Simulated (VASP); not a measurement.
Data:

```xyz
3
Lattice="0.0000 2.1585 2.1585 2.1585 0.0000 2.1585 2.1585 2.1585 0.0000" Properties=species:S:1:pos:R:3 pbc="T T T"
Be     1.0793     1.0793     1.0793
Be     3.2378     3.2378     3.2378
C      2.1585     4.3171     2.1585
```

Computed with PBEsol GGA, VASP's PBE PAW potentials (set 64) (plane waves; VASP 6.6.1). Run with 600 eV cut-off, 12×12×12 Γ-centred mesh, Gaussian smearing of 0.050 eV, potentials Be C.

Each row applies one change to this cell, which was relaxed at other settings and keeps the small stress of the first row; at a fixed cut-off the stress holds a Pulay part, so it need not integrate to ΔE exactly. Stress is in GPa, positive when the cell is compressed; gaps are those on the k-mesh, and 0.00 means metallic.

```json
[
 {"change": "none", "ΔE (meV/atom)": "0.0", "σxx": "-0.34", "σyy": "-0.34", "σzz": "-0.34", "largest shear component, with its sign (GPa)": "0.00", "gap (eV)": "1.06"},
 {"change": "biaxial strain of +0.5 % in the xy plane", "ΔE (meV/atom)": "0.7", "σxx": "-3.25", "σyy": "-3.25", "σzz": "-0.51", "largest shear component, with its sign (GPa)": "0.00", "gap (eV)": "0.99"},
 {"change": "biaxial strain of -0.5 % in the xy plane", "ΔE (meV/atom)": "0.5", "σxx": "2.70", "σyy": "2.70", "σzz": "-0.15", "largest shear component, with its sign (GPa)": "0.00", "gap (eV)": "1.03"},
 {"change": "biaxial strain of +1.0 % in the xy plane", "ΔE (meV/atom)": "2.6", "σxx": "-6.05", "σyy": "-6.05", "σzz": "-0.66", "largest shear component, with its sign (GPa)": "0.00", "gap (eV)": "0.91"},
 {"change": "biaxial strain of -1.0 % in the xy plane", "ΔE (meV/atom)": "(withheld)", "σxx": "(withheld)", "σyy": "(withheld)", "σzz": "(withheld)", "largest shear component, with its sign (GPa)": "(withheld)", "gap (eV)": "(withheld)"},
 {"change": "biaxial strain of +1.5 % in the xy plane", "ΔE (meV/atom)": "(withheld)", "σxx": "(withheld)", "σyy": "(withheld)", "σzz": "(withheld)", "largest shear component, with its sign (GPa)": "(withheld)", "gap (eV)": "(withheld)"},
 {"change": "biaxial strain of -1.5 % in the xy plane", "ΔE (meV/atom)": "5.5", "σxx": "9.13", "σyy": "9.13", "σzz": "0.30", "largest shear component, with its sign (GPa)": "0.00", "gap (eV)": "0.96"},
 {"change": "biaxial strain of +2.0 % in the xy plane", "ΔE (meV/atom)": "9.9", "σxx": "-11.33", "σyy": "-11.33", "σzz": "-0.91", "largest shear component, with its sign (GPa)": "0.00", "gap (eV)": "0.77"},
 {"change": "biaxial strain of -2.0 % in the xy plane", "ΔE (meV/atom)": "10.0", "σxx": "12.54", "σyy": "12.54", "σzz": "0.56", "largest shear component, with its sign (GPa)": "0.00", "gap (eV)": "0.93"},
 {"change": "biaxial strain of +2.5 % in the xy plane", "ΔE (meV/atom)": "15.2", "σxx": "-13.82", "σyy": "-13.82", "σzz": "-1.01", "largest shear component, with its sign (GPa)": "0.00", "gap (eV)": "0.70"},
 {"change": "biaxial strain of -2.5 % in the xy plane", "ΔE (meV/atom)": "15.9", "σxx": "16.08", "σyy": "16.08", "σzz": "0.85", "largest shear component, with its sign (GPa)": "0.00", "gap (eV)": "0.89"},
 {"change": "biaxial strain of +3.0 % in the xy plane", "ΔE (meV/atom)": "21.6", "σxx": "-16.20", "σyy": "-16.20", "σzz": "-1.09", "largest shear component, with its sign (GPa)": "0.00", "gap (eV)": "0.63"},
 {"change": "biaxial strain of -3.0 % in the xy plane", "ΔE (meV/atom)": "23.3", "σxx": "19.76", "σyy": "19.76", "σzz": "1.16", "largest shear component, with its sign (GPa)": "0.00", "gap (eV)": "0.85"}
]
```

### Question
Complete the blanks.

### Answer

- biaxial strain of +1.5 % in the xy plane, ΔE (meV/atom): 5.7
- biaxial strain of +1.5 % in the xy plane, σxx: -8.75
- biaxial strain of +1.5 % in the xy plane, σyy: -8.75
- biaxial strain of +1.5 % in the xy plane, σzz: -0.79
- biaxial strain of +1.5 % in the xy plane, largest shear component, with its sign (GPa): 0.00
- biaxial strain of +1.5 % in the xy plane, gap (eV): 0.84
- biaxial strain of -1.0 % in the xy plane, ΔE (meV/atom): 2.4
- biaxial strain of -1.0 % in the xy plane, σxx: 5.85
- biaxial strain of -1.0 % in the xy plane, σyy: 5.85
- biaxial strain of -1.0 % in the xy plane, σzz: 0.07
- biaxial strain of -1.0 % in the xy plane, largest shear component, with its sign (GPa): 0.00
- biaxial strain of -1.0 % in the xy plane, gap (eV): 1.00

Failed runs are left out, and for metals the shear rows, which the mesh's noise covers.

The compound is Be2C in the antifluorite structure.
